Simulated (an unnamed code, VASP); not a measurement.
# Cross-check of LaGaS3 between VASP and the unnamed code, part 2 of 3

Aim: how closely do two programs agree when they are given the same cell, functional and k mesh? The cell is generated by rule, not measured, and may not be a known phase. The cell is taken from a series of runs on this material, whose earlier steps may have relaxed, scaled, displaced or heated it; both programs get it as it stands.

VASP 6.6.1 and the unnamed code.

So far: The structure; VASP: zone-centre phonons, PBEsol.

### 2. VASP: zone-centre phonons, PBEsol (continued)

Level of this step: PBEsol; plane waves and PAW (La, Ga_d, S); invented cell (VASP).

OUTCAR, selected parts (step 2):

```text
ion  position               nearest neighbor table
   1  0.000  0.000  0.000-
   2  0.500  0.500  0.500-   3 2.34   4 2.34   5 2.34   3 2.34   4 2.34   5 2.34
   3  0.500  0.500  0.000-   2 2.34   2 2.34
   4  0.500  0.000  0.500-   2 2.34   2 2.34
   5  0.000  0.500  0.500-   2 2.34   2 2.34

  LATTYP: Found a simple cubic cell.
 ALAT       =     4.6785878409

 Subroutine GETGRP returns: Found 48 space group operations
 (whereof 48 operations were pure point group operations)

The static configuration has the point symmetry O_h .

 Found     35 irreducible k-points:

   k-points           NKPTS =     35   k-points in BZ     NKDIM =     35   number of bands    NBANDS=     27

   dimension x,y,z NGX =    36 NGY =   36 NGZ =   36
   dimension x,y,z NGXF=    72 NGYF=   72 NGZF=   72

   ENCUT  =  500.0 eV  36.75 Ry    6.06 a.u.   8.53  8.53  8.53*2*pi/ulx,y,z

   NELECT =      42.0000    total number of electrons

 k-points in reciprocal lattice and weights: Automatic mesh
   0.00000000  0.00000000  0.00000000       0.002
   0.12500000  0.00000000  0.00000000       0.012
   0.25000000  0.00000000  0.00000000       0.012
   0.37500000  0.00000000  0.00000000       0.012
   0.50000000  0.00000000  0.00000000       0.006
   0.12500000  0.12500000  0.00000000       0.023
   0.25000000  0.12500000  0.00000000       0.047
   0.37500000  0.12500000  0.00000000       0.047
   0.50000000  0.12500000  0.00000000       0.023
[...]
0.50000000  0.50000000  0.37500000       0.012
   0.50000000  0.50000000  0.50000000       0.002

 average (electrostatic) potential at core
       1 -97.6883       2 -63.2539       3 -84.0373       4 -84.0373       5 -84.0373

  Total       -0.0342831     -0.0342831     -0.0342831     -0.0000000      0.0000000      0.0000000
  in kB       -0.5363474     -0.5363474     -0.5363474     -0.0000000      0.0000000      0.0000000
  external PRESSURE =      -0.5363474 kB  Pullay stress =       0.0000000 kB

  energy-cutoff  :      500.00
  volume of cell :      102.41
      direct lattice vectors                 reciprocal lattice vectors
     4.678587841  0.000000000  0.000000000     0.213739708  0.000000000  0.000000000
[...]
-----------------------------------------------------------------------------------
      0.00000      0.00000      0.00000         0.000000      0.000000      0.000000
      2.33929      2.33929      2.33929         0.000000      0.000000      0.000000
      2.33929      2.33929      0.00000         0.000000      0.000000      0.000000
      2.33929      0.00000      2.33929         0.000000      0.000000      0.000000
      0.00000      2.33929      2.33929         0.000000      0.000000      0.000000
 -----------------------------------------------------------------------------------
    total drift:                                0.000000      0.000000      0.000000

 Eigenvectors and eigenvalues of the dynamical matrix
 ----------------------------------------------------

   1 f  =   10.622659 THz    66.744136 2PiTHz  354.333768 cm-1    43.931768 meV
             X         Y         Z           dx          dy          dz
      0.000000  0.000000  0.000000     0.005720    0.000640    0.000000
      2.339294  2.339294  2.339294     0.392144    0.043859   -0.000000
      2.339294  2.339294  0.000000     0.149258    0.016694    0.000000
      2.339294  0.000000  2.339294     0.149258   -0.099364   -0.000000
      0.000000  2.339294  2.339294    -0.888414    0.016694    0.000000

   2 f  =   10.622659 THz    66.744136 2PiTHz  354.333768 cm-1    43.931768 meV
             X         Y         Z           dx          dy          dz
      0.000000  0.000000  0.000000     0.000640   -0.005720    0.000000
      2.339294  2.339294  2.339294     0.043859   -0.392144   -0.000000
      2.339294  2.339294  0.000000     0.016694   -0.149258    0.000000
      2.339294  0.000000  2.339294     0.016694    0.888414   -0.000000
      0.000000  2.339294  2.339294    -0.099364   -0.149258   -0.000000

   3 f  =   10.622659 THz    66.744136 2PiTHz  354.333768 cm-1    43.931768 meV
             X         Y         Z           dx          dy          dz
      0.000000  0.000000  0.000000    -0.000000    0.000000   -0.005756
      2.339294  2.339294  2.339294    -0.000000    0.000000   -0.394589
      2.339294  2.339294  0.000000    -0.000000    0.000000    0.893954
      2.339294  0.000000  2.339294    -0.000000   -0.000000   -0.150189
      0.000000  2.339294  2.339294     0.000000    0.000000   -0.150189

   4 f  =    1.397886 THz     8.783176 2PiTHz   46.628455 cm-1     5.781189 meV
             X         Y         Z           dx          dy          dz
      0.000000  0.000000  0.000000     0.029718    0.156562    0.520747
      2.339294  2.339294  2.339294    -0.041420   -0.218211   -0.725800
      2.339294  2.339294  0.000000     0.008604    0.045330   -0.266352
      2.339294  0.000000  2.339294     0.008604   -0.080078    0.150774
      0.000000  2.339294  2.339294    -0.015200    0.045330    0.150774

   5 f  =    1.397886 THz     8.783176 2PiTHz   46.628455 cm-1     5.781189 meV
             X         Y         Z           dx          dy          dz
      0.000000  0.000000  0.000000     0.097615    0.511516   -0.159357
      2.339294  2.339294  2.339294    -0.136053   -0.712935    0.222107
      2.339294  2.339294  0.000000     0.028263    0.148101    0.081508
      2.339294  0.000000  2.339294     0.028263   -0.261630   -0.046139
      0.000000  2.339294  2.339294    -0.049928    0.148101   -0.046139

   6 f  =    1.397886 THz     8.783176 2PiTHz   46.628455 cm-1     5.781189 meV
             X         Y         Z           dx          dy          dz
      0.000000  0.000000  0.000000     0.534939   -0.102038    0.000150
      2.339294  2.339294  2.339294    -0.745582    0.142218   -0.000209
      2.339294  2.339294  0.000000     0.154883   -0.029544   -0.000077
      2.339294  0.000000  2.339294     0.154883    0.052191    0.000043
      0.000000  2.339294  2.339294    -0.273611   -0.029544    0.000043

   7 f  =    0.022995 THz     0.144480 2PiTHz    0.767023 cm-1     0.095099 meV
             X         Y         Z           dx          dy          dz
      0.000000  0.000000  0.000000     0.268619   -0.603366   -0.003802
      2.339294  2.339294  2.339294     0.198882   -0.446725   -0.002815
      2.339294  2.339294  0.000000     0.133501   -0.299868   -0.001902
      2.339294  0.000000  2.339294     0.133501   -0.301827   -0.001890
      0.000000  2.339294  2.339294     0.134374   -0.299868   -0.001890

   8 f  =    0.022995 THz     0.144480 2PiTHz    0.767023 cm-1     0.095099 meV
             X         Y         Z           dx          dy          dz
      0.000000  0.000000  0.000000    -0.596048   -0.264704   -0.104305
      2.339294  2.339294  2.339294    -0.441307   -0.195984   -0.077227
      2.339294  2.339294  0.000000    -0.296231   -0.131556   -0.052178
      2.339294  0.000000  2.339294    -0.296231   -0.132415   -0.051839
      0.000000  2.339294  2.339294    -0.298166   -0.131556   -0.051839

   9 f  =    0.022995 THz     0.144480 2PiTHz    0.767023 cm-1     0.095099 meV
             X         Y         Z           dx          dy          dz
      0.000000  0.000000  0.000000     0.093763    0.045853   -0.652171
      2.339294  2.339294  2.339294     0.069421    0.033949   -0.482860
      2.339294  2.339294  0.000000     0.046600    0.022789   -0.326241
      2.339294  0.000000  2.339294     0.046600    0.022938   -0.324123
      0.000000  2.339294  2.339294     0.046904    0.022789   -0.324123

  10 f/i=    2.485372 THz    15.616053 2PiTHz   82.903090 cm-1    10.278668 meV
             X         Y         Z           dx          dy          dz
      0.000000  0.000000  0.000000    -0.000000    0.000000    0.000000
      2.339294  2.339294  2.339294    -0.000000   -0.000000   -0.000000
      2.339294  2.339294  0.000000    -0.005327    0.029573   -0.000000
      2.339294  0.000000  2.339294     0.005327   -0.000000    0.706468
      0.000000  2.339294  2.339294    -0.000000   -0.029573   -0.706468

  11 f/i=    2.485372 THz    15.616053 2PiTHz   82.903090 cm-1    10.278668 meV
             X         Y         Z           dx          dy          dz
      0.000000  0.000000  0.000000     0.000000   -0.000000   -0.000000
      2.339294  2.339294  2.339294    -0.000000   -0.000000    0.000000
      2.339294  2.339294  0.000000    -0.676892   -0.204464    0.000000
      2.339294  0.000000  2.339294     0.676892    0.000000    0.003455
      0.000000  2.339294  2.339294    -0.000000    0.204464   -0.003455

  12 f/i=    2.485372 THz    15.616053 2PiTHz   82.903090 cm-1    10.278668 meV
             X         Y         Z           dx          dy          dz
      0.000000  0.000000  0.000000    -0.000000    0.000000    0.000000
      2.339294  2.339294  2.339294    -0.000000    0.000000   -0.000000
      2.339294  2.339294  0.000000    -0.204424    0.676254   -0.000000
      2.339294  0.000000  2.339294     0.204424    0.000000   -0.029850
      0.000000  2.339294  2.339294    -0.000000   -0.676254    0.029850

  13 f/i=    2.963166 THz    18.618124 2PiTHz   98.840594 cm-1    12.254666 meV
             X         Y         Z           dx          dy          dz
      0.000000  0.000000  0.000000    -0.045958   -0.514584    0.016252
      2.339294  2.339294  2.339294    -0.015156   -0.169699    0.005359
      2.339294  2.339294  0.000000     0.052212    0.584609   -0.003733
      2.339294  0.000000  2.339294     0.052212    0.118216   -0.018463
      0.000000  2.339294  2.339294     0.010558    0.584609   -0.018463

  14 f/i=    2.963166 THz    18.618124 2PiTHz   98.840594 cm-1    12.254666 meV
             X         Y         Z           dx          dy          dz
      0.000000  0.000000  0.000000    -0.007871    0.017017    0.516548
      2.339294  2.339294  2.339294    -0.002596    0.005612    0.170347
      2.339294  2.339294  0.000000     0.008942   -0.019332   -0.118667
      2.339294  0.000000  2.339294     0.008942   -0.003909   -0.586840
      0.000000  2.339294  2.339294     0.001808   -0.019332   -0.586840

  15 f/i=    2.963166 THz    18.618124 2PiTHz   98.840594 cm-1    12.254666 meV
             X         Y         Z           dx          dy          dz
      0.000000  0.000000  0.000000    -0.514781    0.045680   -0.009349
      2.339294  2.339294  2.339294    -0.169764    0.015064   -0.003083
      2.339294  2.339294  0.000000     0.584832   -0.051896    0.002148
      2.339294  0.000000  2.339294     0.584832   -0.010494    0.010621
      0.000000  2.339294  2.339294     0.118261   -0.051896    0.010621

 ELASTIC MODULI CONTR FROM IONIC RELAXATION (kBar)
 Direction    XX          YY          ZZ          XY          YZ          ZX
 --------------------------------------------------------------------------------
 XX           0.0000      0.0000      0.0000      0.0000      0.0000      0.0000
 YY           0.0000      0.0000      0.0000      0.0000      0.0000      0.0000
 ZZ           0.0000      0.0000      0.0000      0.0000      0.0000      0.0000
 XY           0.0000      0.0000      0.0000      0.0000      0.0000      0.0000
 YZ           0.0000      0.0000      0.0000      0.0000      0.0000      0.0000
 ZX           0.0000      0.0000      0.0000      0.0000      0.0000      0.0000
 --------------------------------------------------------------------------------
```

Energies printed during the response cycles are not total energies of the cell. The PAW data sets were made with PBE, which is usual practice but a small mismatch for other functionals.

(Continued in part 3 of 3.)

[Lines on the potential files, build, host, timing and source positions are cut from VASP's logs without a mark.]

[Logs are printed without paths, hosts, clocks, repeated set-up lines and the standing remarks that a program may print on its own settings, such as how far it seeks lower states.]

[Hosts, paths, dates, database ids (printed as entryN), source tags and the programs' standing remarks are cut or masked in the printed files.]

[VASP runs that did not converge can be left out without a line of their own.]
